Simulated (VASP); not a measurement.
Calculation: PBE GGA with D3 dispersion (Becke-Johnson damping), VASP's PBE PAW potentials (set 64) (plane waves; VASP).

Input for VASP

File POSCAR:
```
NbN
1
    0.0000000000     2.1945000000     2.1945000000
    2.1945000000     0.0000000000     2.1945000000
    2.1945000000     2.1945000000     0.0000000000
Nb N
1 1
Direct
  0.5000000000   0.5000000000   0.5000000000
  0.0000000000   0.0000000000   0.0000000000
```

INCAR:
```
SYSTEM = NbN
PREC = Accurate
ENCUT = 520
EDIFF = 1E-6
NELM = 100
ALGO = Normal
LREAL = .FALSE.
LASPH = .TRUE.
ISMEAR = 0
SIGMA = 0.05
GGA = PE
IVDW = 12
LMAXMIX = 4
LWAVE = .FALSE.
LCHARG = .FALSE.
IBRION = 2
ISIF = 3
NSW = 60
EDIFFG = -0.01
```

### KPOINTS
```
Regular mesh
0
Gamma
 9 9 9
0 0 0
```

POTCAR, in this order: Nb_sv N (PBE.64 set). Program: vasp_std.

The resulting files:

### OSZICAR
```
       N       E                     dE             d eps       ncg     rms          rms(c)
DAV:   1     0.159863496558E+03    0.15986E+03   -0.10384E+04   910   0.146E+03
DAV:   2    -0.120906529419E+02   -0.17195E+03   -0.16511E+03  1090   0.494E+02
DAV:   3    -0.236686608766E+02   -0.11578E+02   -0.11251E+02  1657   0.103E+02
DAV:   4    -0.239695586537E+02   -0.30090E+00   -0.30043E+00  1141   0.132E+01
DAV:   5    -0.239795315841E+02   -0.99729E-02   -0.99716E-02  1525   0.232E+00    0.129E+01
DAV:   6    -0.206777723060E+02    0.33018E+01   -0.15547E+01  1429   0.384E+01    0.456E+00
DAV:   7    -0.205422888098E+02    0.13548E+00   -0.77289E-01  1302   0.992E+00    0.277E+00
DAV:   8    -0.205313333394E+02    0.10955E-01   -0.17734E-01  1235   0.450E+00    0.866E-01
DAV:   9    -0.205270398059E+02    0.42935E-02   -0.38559E-02  1205   0.193E+00    0.454E-01
DAV:  10    -0.205271216336E+02   -0.81828E-04   -0.22264E-03  1328   0.623E-01    0.171E-01
DAV:  11    -0.205270081839E+02    0.11345E-03   -0.72810E-04  1133   0.271E-01    0.352E-02
DAV:  12    -0.205270070886E+02    0.10953E-05   -0.35070E-05  1225   0.755E-02    0.829E-03
DAV:  13    -0.205270074263E+02   -0.33779E-06   -0.20473E-06   941   0.184E-02
   1 F= -.21548562E+02 E0= -.21547104E+02  d E =-.215486E+02
       N       E                     dE             d eps       ncg     rms          rms(c)
DAV:   1    -0.205379943911E+02   -0.10987E-01   -0.10427E+00   945   0.152E+01    0.141E+00
DAV:   2    -0.205130307935E+02    0.24964E-01   -0.71590E-02  1166   0.393E+00    0.521E-01
DAV:   3    -0.205077127206E+02    0.53181E-02   -0.29917E-02  1563   0.180E+00    0.224E-01
DAV:   4    -0.205082181782E+02   -0.50546E-03   -0.78327E-04  1196   0.291E-01    0.129E-01
DAV:   5    -0.205087409043E+02   -0.52273E-03   -0.13138E-03  1570   0.203E-01    0.390E-02
DAV:   6    -0.205087493377E+02   -0.84334E-05   -0.29788E-05  1144   0.712E-02    0.175E-02
DAV:   7    -0.205087598082E+02   -0.10470E-04   -0.97724E-06  1656   0.359E-02    0.229E-03
DAV:   8    -0.205087600527E+02   -0.24456E-06   -0.50718E-07   637   0.678E-03
   2 F= -.21546686E+02 E0= -.21545232E+02  d E =0.187520E-02
       N       E                     dE             d eps       ncg     rms          rms(c)
DAV:   1    -0.205359368629E+02   -0.27177E-01   -0.48749E-01   955   0.104E+01    0.937E-01
DAV:   2    -0.205245136945E+02    0.11423E-01   -0.34634E-02  1166   0.271E+00    0.359E-01
DAV:   3    -0.205219690276E+02    0.25447E-02   -0.13457E-02  1592   0.121E+00    0.142E-01
DAV:   4    -0.205221732636E+02   -0.20424E-03   -0.33938E-04  1193   0.178E-01    0.858E-02
DAV:   5    -0.205223540940E+02   -0.18083E-03   -0.37285E-04  1615   0.107E-01    0.329E-02
DAV:   6    -0.205223832732E+02   -0.29179E-04   -0.57616E-05  1648   0.897E-02    0.113E-02
DAV:   7    -0.205223823682E+02    0.90501E-06   -0.61503E-06  1289   0.222E-02
   3 F= -.21549055E+02 E0= -.21547599E+02  d E =-.493587E-03
```

**OUTCAR**
```
------------------------ aborting loop because EDIFF is reached ----------------------------------------
 Edisp (eV)   -1.02667
  FORCE on cell =-STRESS in cart. coord.  units (eV):
  Direction    XX          YY          ZZ          XY          YZ          ZX
  --------------------------------------------------------------------------------------
  Total       0.00102     0.00102     0.00102    -0.00000    -0.00000    -0.00000
  in kB       0.07754     0.07754     0.07754    -0.00000    -0.00000    -0.00000
  external pressure =        0.08 kB  Pullay stress =        0.00 kB
  volume of cell :       21.04
      direct lattice vectors                 reciprocal lattice vectors
     0.000000000  2.190992295  2.190992295    -0.228207101  0.228207101  0.228207101
     2.190992295 -0.000000000  2.190992295     0.228207101 -0.228207101  0.228207101
     2.190992295  2.190992295 -0.000000000     0.228207101  0.228207101 -0.228207101
  FREE ENERGIE OF THE ION-ELECTRON SYSTEM (eV)
  ---------------------------------------------------
  free  energy   TOTEN  =       -21.5490551955 eV

  energy  without entropy=      -21.5461418353  energy(sigma->0) =      -21.54759852

 reached required accuracy - stopping structural energy minimisation
```
(Selected blocks of OUTCAR.)

**CONTCAR**
```
NbN
   1.00000000000000
     0.0000000000000000    2.1909922952160157    2.1909922952160157
     2.1909922952160157   -0.0000000000000000    2.1909922952160157
     2.1909922952160157    2.1909922952160157   -0.0000000000000000
  Nb              N
     1     1
Direct
     0.5000000000000000    0.5000000000000000    0.5000000000000000
     0.0000000000000000    0.0000000000000000    0.0000000000000000
```

The structure comes from a measured NbN entry (Fm-3m) of the Crystallography Open Database, whose conditions weren't checked. This run relaxes it. Symmetry was kept, so distortions that lower it aren't found. VASP warned that the highest band is occupied, so more bands are needed.
